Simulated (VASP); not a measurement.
VASP runs on Mg$_{2}$Sn (space group Fm-3m) share one base input (LDA (Ceperley-Alder, Perdew-Zunger), plane waves, VASP's LDA PAW potentials (set 64)) and change the settings named in each case.

**INCAR**
```
# general
SYSTEM   =  Mg2Sn
PREC     =  Accurate
ENCUT    =  300
LREAL    =  .FALSE.
LASPH    =  .TRUE.

# electronic loop
EDIFF    =  1E-6
NELM     =  100
ALGO     =  Normal
LMAXMIX  =  4

# smearing
ISMEAR   =  -1
SIGMA    =  0.01

# ions
ISIF     =  2

# output
LWAVE    =  .FALSE.
LCHARG   =  .FALSE.
```

### KPOINTS
```
Regular mesh
0
G
  5 5 5
```

POSCAR:
```
Mg2Sn
1
    0.0000000000     3.3658040000     3.3658040000
    3.3658040000     0.0000000000     3.3658040000
    3.3658040000     3.3658040000     0.0000000000
Mg Sn
2 1
Direct
  0.2500000000   0.2500000000   0.2500000000
  0.7500000000   0.7500000000   0.7500000000
  0.0000000000   0.0000000000   0.0000000000
```

POTCAR, in this order: Mg Sn_d (LDA.64 set). Program: vasp_std.

| change | E(σ→0) (eV/atom) | pressure (GPa) | −TS (eV) |
|---|---|---|---|
| base run | -2.9500 | -1.69 | -0.0007 |
| GGA = PS, POTCAR Mg Sn_d (PBE.64 set) | -2.7529 | [?] | -0.0009 |
| GGA_COMPAT = .FALSE., LNONCOLLINEAR = .TRUE., LSORBIT = .TRUE., MAGMOM = 0.0 0.0 0.0 0.0 0.0 0.0 0.0 0.0 0.0, program vasp_ncl | -2.9710 | [?] | -0.0006 |
| KPOINTS 3×3×3 Γ-centred mesh | -2.7741 | -1.99 | -0.0009 |

Question: What belongs in the gaps?

Answer: 
- GGA_COMPAT = .FALSE., LNONCOLLINEAR = .TRUE., LSORBIT = .TRUE., MAGMOM = 0.0 0.0 0.0 0.0 0.0 0.0 0.0 0.0 0.0, program vasp_ncl, pressure (GPa): -1.83
- GGA = PS, POTCAR Mg Sn_d (PBE.64 set), pressure (GPa): 0.05

Energies of different potentials or functionals have different zeros.  Unless said otherwise, spin-orbit coupling is left out, though it shifts the bands of the heavy elements here. At 300 eV the pressure can carry a Pulay error. Energies and pressures still depend on the k-mesh, and the small differences in −TS come from the coarse mesh and the smearing.

Left out are runs that ran out of time, are held back, or changed the cell or the kind of run, fixed moments of cells without a moment, rows past the twelfth, gaps on odd meshes, pressures of charged cells and columns that move by less than the noise.

The structure is a typed Mg2Sn crystal. The cell was not relaxed at this level, its lattice was scaled by up to 2.5 %.
